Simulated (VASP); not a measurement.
VASP runs on Se (space group P3_121) share one base input (PBE GGA, plane waves, VASP's PBE PAW potentials (set 64)) and change the settings named in each case.

INCAR:
```
ALGO=Normal
EDIFF=1E-6
ENCUT=300
GGA=PE
ISIF=2
ISMEAR=-1
LASPH=T
LCHARG=F
LMAXMIX=4
LREAL=F
LWAVE=F
NELM=100
PREC=Accurate
SIGMA=0.02
SYSTEM=Se
```

### KPOINTS
```
Automatic mesh
0
Gamma
5 5 4
0 0 0
```

### POSCAR
```
Se
1
    4.4881520000     0.0000000000     0.0000000000
   -2.2440760000     3.8868540000     0.0000000000
    0.0000000000     0.0000000000     4.9603780000
Se
3
Direct
  0.2178900000   0.0000000000   0.3333330000
  0.0000000000   0.2178900000   0.6666670000
  0.7821100000   0.7821100000   0.0000000000
```

POTCAR, in this order: Se (PBE.64 set). Program: vasp_std.

```csv
change,E (eV/atom),P (GPa),largest force (eV/Å)
base run,-3.4942,2.18,0.451
GGA = PS,-3.8127,-0.12,0.326
"GGA_COMPAT = .FALSE., LNONCOLLINEAR = .TRUE., LSORBIT = .TRUE., MAGMOM = 0.0 0.0 0.0 0.0 0.0 0.0 0.0 0.0 0.0, program vasp_ncl",-3.5165,2.25,0.466
KPOINTS 2×2×2 Γ-centred mesh,-3.4542,2.26,0.536
```
 Energies of different potentials or functionals have different zeros.

The structure comes from a computed database's Se entry; how it stands against other phases isn't given here. The cell was not relaxed at this level.
